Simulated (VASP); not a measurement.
OSZICAR of a VASP run on Ni₃Si:

OSZICAR:
```
...
DAV:   3    -0.175731645932E+03   -0.19395E+03   -0.17932E+03  2434   0.171E+02
DAV:   4    -0.185797138647E+03   -0.10065E+02   -0.98116E+01  2456   0.385E+01
DAV:   5    -0.186207843854E+03   -0.41071E+00   -0.40964E+00  2858   0.641E+00    0.504E+01
DAV:   6    -0.190347503225E+03   -0.41397E+01   -0.42398E+02  2552   0.136E+02    0.527E+01
DAV:   7    -0.162740538546E+03    0.27607E+02   -0.11753E+02  2632   0.120E+02    0.297E+01
DAV:   8    -0.189436531508E+03   -0.26696E+02   -0.87960E+01  2872   0.146E+02    0.484E+01
DAV:   9    -0.188340957557E+03    0.10956E+01   -0.62391E+01  3336   0.127E+02    0.688E+01
DAV:  10    -0.163061697993E+03    0.25279E+02   -0.40445E+01  3472   0.629E+01    0.158E+01
DAV:  11    -0.161841292113E+03    0.12204E+01   -0.12958E+01  3540   0.488E+01    0.133E+01
DAV:  12    -0.160952047516E+03    0.88924E+00   -0.41675E+00  2936   0.273E+01    0.814E+00
DAV:  13    -0.160771483966E+03    0.18056E+00   -0.21744E+00  2618   0.165E+01    0.438E+00
DAV:  14    -0.160741185250E+03    0.30299E-01   -0.49264E-01  2536   0.516E+00    0.340E+00
DAV:  15    -0.160723062550E+03    0.18123E-01   -0.19516E-01  2488   0.520E+00    0.219E+00
DAV:  16    -0.160702241143E+03    0.20821E-01   -0.83593E-02  2902   0.254E+00    0.178E+00
DAV:  17    -0.160684748167E+03    0.17493E-01   -0.26675E-02  3104   0.207E+00    0.607E-01
DAV:  18    -0.160684816296E+03   -0.68129E-04   -0.13770E-02  2488   0.775E-01    0.433E-01
DAV:  19    -0.160683689795E+03    0.11265E-02   -0.24506E-03  3104   0.470E-01    0.245E-01
DAV:  20    -0.160683715880E+03   -0.26085E-04   -0.39180E-03  2600   0.607E-01    0.151E-01
DAV:  21    -0.160684153238E+03   -0.43736E-03   -0.18018E-03  3060   0.464E-01    0.238E-01
DAV:  22    -0.160683957769E+03    0.19547E-03   -0.45275E-04  2636   0.267E-01    0.108E-01
DAV:  23    -0.160684747186E+03   -0.78942E-03   -0.77168E-04  2938   0.262E-01    0.845E-02
DAV:  24    -0.160684994723E+03   -0.24754E-03   -0.19188E-04  2778   0.142E-01    0.524E-02
DAV:  25    -0.160685234263E+03   -0.23954E-03   -0.43251E-05  2052   0.571E-02    0.250E-02
DAV:  26    -0.160685385137E+03   -0.15087E-03   -0.27814E-05  1836   0.295E-02    0.885E-03
DAV:  27    -0.160685441936E+03   -0.56799E-04   -0.85010E-06  1540   0.148E-02    0.570E-03
DAV:  28    -0.160685489263E+03   -0.47327E-04   -0.68826E-06  1532   0.232E-02    0.134E-02
DAV:  29    -0.160685511883E+03   -0.22620E-04   -0.37434E-06  1522   0.124E-02    0.102E-02
DAV:  30    -0.160685534249E+03   -0.22366E-04   -0.14874E-06  1332   0.144E-02    0.281E-03
DAV:  31    -0.160685549553E+03   -0.15303E-04   -0.88752E-07  1296   0.538E-03    0.242E-03
DAV:  32    -0.160685567152E+03   -0.17600E-04   -0.93613E-07  1346   0.344E-03    0.225E-03
DAV:  33    -0.160685570250E+03   -0.30976E-05   -0.27505E-07  1290   0.206E-03
   1 F= -.16068557E+03 E0= -.16068012E+03  d E =-.160686E+03
       N       E                     dE             d eps       ncg     rms          rms(c)
DAV:   1    -0.160698238452E+03   -0.12671E-01   -0.40265E+00  2272   0.516E+00    0.252E-01
DAV:   2    -0.160705711028E+03   -0.74726E-02   -0.63608E-02  2944   0.192E+00    0.732E-01
DAV:   3    -0.160703451454E+03    0.22596E-02   -0.21383E-02  2536   0.181E+00    0.370E-01
DAV:   4    -0.160703684546E+03   -0.23309E-03   -0.74770E-03  2994   0.103E+00    0.375E-01
DAV:   5    -0.160702960684E+03    0.72386E-03   -0.38006E-03  2834   0.778E-01    0.187E-01
DAV:   6    -0.160703094633E+03   -0.13395E-03   -0.10671E-03  3536   0.476E-01    0.242E-01
DAV:   7    -0.160702939927E+03    0.15471E-03   -0.16100E-03  2864   0.672E-01    0.175E-01
DAV:   8    -0.160702749455E+03    0.19047E-03   -0.33616E-04  2862   0.277E-01    0.234E-02
DAV:   9    -0.160702756193E+03   -0.67378E-05   -0.66722E-05  2258   0.492E-02
   2 F= -.16070276E+03 E0= -.16069746E+03  d E =-.171859E-01
       N       E                     dE             d eps       ncg     rms          rms(c)
DAV:   1    -0.160704559845E+03   -0.18104E-02   -0.99768E-01  2272   0.257E+00    0.127E-01
DAV:   2    -0.160707070782E+03   -0.25109E-02   -0.17693E-02  3192   0.114E+00    0.487E-01
DAV:   3    -0.160705805430E+03    0.12654E-02   -0.74447E-03  2568   0.104E+00    0.171E-01
DAV:   4    -0.160705846808E+03   -0.41378E-04   -0.14017E-03  3048   0.472E-01    0.163E-01
DAV:   5    -0.160705743241E+03    0.10357E-03   -0.67170E-04  2658   0.354E-01    0.100E-01
DAV:   6    -0.160705796416E+03   -0.53175E-04   -0.32496E-04  3448   0.262E-01    0.131E-01
DAV:   7    -0.160705741405E+03    0.55012E-04   -0.45512E-04  2864   0.355E-01    0.829E-02
DAV:   8    -0.160705695484E+03    0.45920E-04   -0.88925E-05  2472   0.135E-01    0.131E-02
DAV:   9    -0.160705697237E+03   -0.17523E-05   -0.14504E-05  1240   0.304E-02
   3 F= -.16070570E+03 E0= -.16070048E+03  d E =-.201270E-01
       N       E                     dE             d eps       ncg     rms          rms(c)
DAV:   1    -0.160705735407E+03   -0.39923E-04   -0.93900E-02  2272   0.790E-01    0.415E-02
DAV:   2    -0.160706081945E+03   -0.34654E-03   -0.20328E-03  3376   0.429E-01    0.198E-01
DAV:   3    -0.160705850647E+03    0.23130E-03   -0.10310E-03  2656   0.386E-01    0.539E-02
DAV:   4    -0.160705854759E+03   -0.41126E-05   -0.14705E-04  2946   0.147E-01    0.473E-02
DAV:   5    -0.160705848664E+03    0.60951E-05   -0.65690E-05  2240   0.107E-01
   4 F= -.16070585E+03 E0= -.16070064E+03  d E =-.202784E-01
       N       E                     dE             d eps       ncg     rms          rms(c)
DAV:   1    -0.160707265139E+03   -0.14104E-02   -0.28873E-01  2272   0.146E+00    0.115E-01
DAV:   2    -0.160709715572E+03   -0.24504E-02   -0.93090E-03  3360   0.131E+00    0.589E-01
DAV:   3    -0.160707422712E+03    0.22929E-02   -0.47135E-03  2832   0.108E+00    0.836E-02
DAV:   4    -0.160707635053E+03   -0.21234E-03   -0.12332E-03  3360   0.340E-01    0.157E-01
DAV:   5    -0.160707516714E+03    0.11834E-03   -0.63303E-04  2664   0.298E-01    0.514E-02
DAV:   6    -0.160707554178E+03   -0.37465E-04   -0.14082E-04  3040   0.157E-01    0.835E-02
DAV:   7    -0.160707531108E+03    0.23070E-04   -0.15573E-04  2784   0.208E-01    0.470E-02
DAV:   8    -0.160707519144E+03    0.11964E-04   -0.41438E-05  1624   0.835E-02    0.183E-02
DAV:   9    -0.160707518882E+03    0.26259E-06   -0.11454E-05  1220   0.396E-02
   5 F= -.16070752E+03 E0= -.16070235E+03  d E =-.167022E-02
       N       E                     dE             d eps       ncg     rms          rms(c)
DAV:   1    -0.160706449004E+03    0.10701E-02   -0.10665E+00  2272   0.278E+00    0.183E-01
DAV:   2    -0.160711877339E+03   -0.54283E-02   -0.24705E-02  3168   0.194E+00    0.855E-01
DAV:   3    -0.160707323563E+03    0.45538E-02   -0.99066E-03  2692   0.156E+00    0.120E-01
DAV:   4    -0.160707587941E+03   -0.26438E-03   -0.19492E-03  3414   0.290E-01    0.155E-01
DAV:   5    -0.160707617906E+03   -0.29965E-04   -0.11851E-03  2616   0.423E-01    0.142E-01
DAV:   6    -0.160707743782E+03   -0.12588E-03   -0.11894E-03  3074   0.429E-01    0.190E-01
DAV:   7    -0.160707557574E+03    0.18621E-03   -0.54536E-04  2842   0.390E-01    0.767E-02
DAV:   8    -0.160707526649E+03    0.30925E-04   -0.18180E-04  3096   0.152E-01    0.493E-02
DAV:   9    -0.160707516677E+03    0.99715E-05   -0.72926E-05  2396   0.101E-01
   6 F= -.16070752E+03 E0= -.16070240E+03  d E =-.166801E-02
       N       E                     dE             d eps       ncg     rms          rms(c)
DAV:   1    -0.160707847713E+03   -0.32106E-03   -0.19625E-01  2272   0.119E+00    0.742E-02
DAV:   2    -0.160708682214E+03   -0.83450E-03   -0.41364E-03  3158   0.758E-01    0.329E-01
DAV:   3    -0.160707989288E+03    0.69293E-03   -0.16045E-03  2662   0.611E-01    0.537E-02
DAV:   4    -0.160708029848E+03   -0.40560E-04   -0.29745E-04  3292   0.957E-02    0.479E-02
DAV:   5    -0.160708049412E+03   -0.19564E-04   -0.11717E-04  2522   0.154E-01    0.669E-02
DAV:   6    -0.160708063693E+03   -0.14281E-04   -0.18122E-04  2360   0.178E-01    0.772E-02
DAV:   7    -0.160708055240E+03    0.84531E-05   -0.28742E-04  2450   0.216E-01    0.622E-02
DAV:   8    -0.160708027258E+03    0.27982E-04   -0.81628E-05  1484   0.112E-01    0.178E-02
DAV:   9    -0.160708027242E+03    0.15611E-07   -0.15158E-05  1232   0.370E-02
   7 F= -.16070803E+03 E0= -.16070288E+03  d E =-.217858E-02
       N       E                     dE             d eps       ncg     rms          rms(c)
DAV:   1    -0.160708049938E+03   -0.22680E-04   -0.31183E-02  2272   0.476E-01    0.335E-02
DAV:   2    -0.160708219439E+03   -0.16950E-03   -0.79833E-04  3076   0.348E-01    0.150E-01
DAV:   3    -0.160708068897E+03    0.15054E-03   -0.34945E-04  2744   0.287E-01    0.218E-02
DAV:   4    -0.160708090433E+03   -0.21536E-04   -0.79992E-05  1960   0.920E-02    0.479E-02
DAV:   5    -0.160708079423E+03    0.11010E-04   -0.61826E-05  1452   0.988E-02    0.181E-02
DAV:   6    -0.160708084484E+03   -0.50611E-05   -0.14712E-05  1248   0.563E-02
   8 F= -.16070808E+03 E0= -.16070293E+03  d E =-.223582E-02
       N       E                     dE             d eps       ncg     rms          rms(c)
DAV:   1    -0.160708376245E+03   -0.29682E-03   -0.10763E-01  2272   0.870E-01    0.508E-02
DAV:   2    -0.160708906651E+03   -0.53041E-03   -0.28779E-03  3568   0.469E-01    0.253E-01
DAV:   3    -0.160708531333E+03    0.37532E-03   -0.16958E-03  2634   0.496E-01    0.638E-02
DAV:   4    -0.160708548376E+03   -0.17043E-04   -0.24668E-04  3226   0.190E-01    0.653E-02
DAV:   5    -0.160708527606E+03    0.20770E-04   -0.11441E-04  2496   0.150E-01    0.286E-02
DAV:   6    -0.160708527007E+03    0.59821E-06   -0.24581E-05  1342   0.589E-02
   9 F= -.16070853E+03 E0= -.16070336E+03  d E =-.442523E-03
```

Q: Which electronic solver shows in the log?

A: It is blocked Davidson (ALGO = Normal, or the opening steps of other solvers). The INCAR had ALGO = Normal.

Q: How was spin treated?

A: Without spin polarisation: there is no mag entry.

Q: Can the final energy be trusted as converged?

A: The run converged. It stopped with EDIFF = 1E-5, NELM = 100, NSW = 50 and EDIFFG = -0.03 after 9 ionic steps (PBE GGA, plane waves, VASP's PBE PAW potentials (set 64)).

The cell is a thin slab with vacuum, built from Ni3Si (L1_2): (111) face. The run is not spin-polarised, so no magnetic state was tried.
